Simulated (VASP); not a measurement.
Given:

```
CELL_PARAMETERS angstrom
      2.58586     0.00000     0.00000
      0.00000     2.58586     0.00000
      0.00000     0.00000     3.52866
ATOMIC_POSITIONS crystal
  Fe 0.00000 0.00000 0.00000
  Pt 0.50000 0.50000 0.50000
```
Starting moments (μB, in the order of the record's atoms Fe Pt): 2.7 0.3.

Calculation: LDA (Ceperley-Alder, Perdew-Zunger), VASP's LDA PAW potentials (set 64) (plane waves; VASP). Run with 500 eV cut-off, 14×14×10 Γ-centred mesh, first-order Methfessel-Paxton smearing of 0.10 eV, potentials Fe Pt.

Energy and stress use the plane-wave basis of the starting cell.

**Question.** The ions, cell shape and volume at an external pressure of 45.0 GPa are relaxed. Predict the relaxed structure.

**Answer.** 
```
CELL_PARAMETERS angstrom
      2.52507     0.00000     0.00000
      0.00000     2.52507     0.00000
      0.00000     0.00000     3.45110
ATOMIC_POSITIONS crystal
  Fe 0.00000 0.00000 0.00000
  Pt 0.50000 0.50000 0.50000
```
Space group P4/mmm (123), at a tolerance of 0.03 Å. The cell ends with -0.02 μB, on the sites -0.02 0.00 μB.

**Question.** How do energy and volume change from the first to the last step?

**Answer.** The energy (σ→0) changes by +185.0 meV/atom and the volume by -6.7 %, in 6 ionic steps.

```tsv
step	E(σ→0) (eV)	max force (eV/Å)	pressure (GPa)	volume (Å³)
1	-16.7988	0.000	30.34	23.59
2	-15.5651	0.000	104.07	20.10
3	-16.4890	0.000	39.99	22.23
4	-16.4396	0.000	44.32	22.04
5	-16.4312	0.000	45.06	22.01
6	-16.4289	0.000	45.22	22.00
```

The compound is FePt in the L1_0 structure. This run relaxes it under an external pressure of 45 GPa. Symmetry was kept, so distortions that lower it aren't found. The run started ferromagnetic but lost its moments, so the relaxed cell is that of a practically non-magnetic state. No other magnetic state was compared at this pressure, so it isn't shown to be the lowest.
